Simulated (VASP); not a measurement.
A run of VASP 6.6.1 is set up as follows.

The input INCAR:

```
PREC = Accurate
ENCUT = 520
EDIFF = 1E-6
ISMEAR = -5
SIGMA = 0.1
LREAL = F
LASPH = T
NELM = 80
ALGO = Normal
ISIF = 2
LWAVE = F
LCHARG = F
LMAXMIX = 4
METAGGA = RSCAN
LMIXTAU = T
LORBIT = 10
NEDOS = 2001
```

KPOINTS

```
regular mesh
0
Gamma
  11 11 8
```

Contents of POSCAR:

```
CuF
2.4323
    0.999762364840     -0.022593841220      0.000781153641
   -0.022593841220      1.028508818813      0.011201332073
    0.001080047691      0.015487398758      1.410721128150
Cu F
1 1
Direct
    0.0000000000      0.0000000000      0.0000000000
    0.5000000000      0.5000000000      0.5000000000
```

Potentials or basis: VASP PAW PBE potentials, release 64 (Cu, F).

Run with:

```bash
$ cat potpaw_PBE.64/Cu/POTCAR potpaw_PBE.64/F/POTCAR > POTCAR
$ mpirun -np 1 vasp_std > vasp.out
```

(1) Estimate the band gap on the k mesh.

(2) What does it give for the pressure?

Results:

(1) none (metal or under the smearing width).

(2) -2.6 GPa.

Caveat: the PAW data sets were made with another functional, which shifts forces and pressure a little; the run has no spin polarisation; semilocal functionals often make such compounds metallic where correlation or magnetic order opens a gap, which also shifts bond lengths; tetrahedron occupations give inexact forces and stress in metals.

Timing: the VASP run behind this (2 atoms in its input) took 14 min of wall time on one MPI rank of Intel Xeon Platinum 8259CL (Skylake/Cascade Lake). The host was shared, so the time is rough.
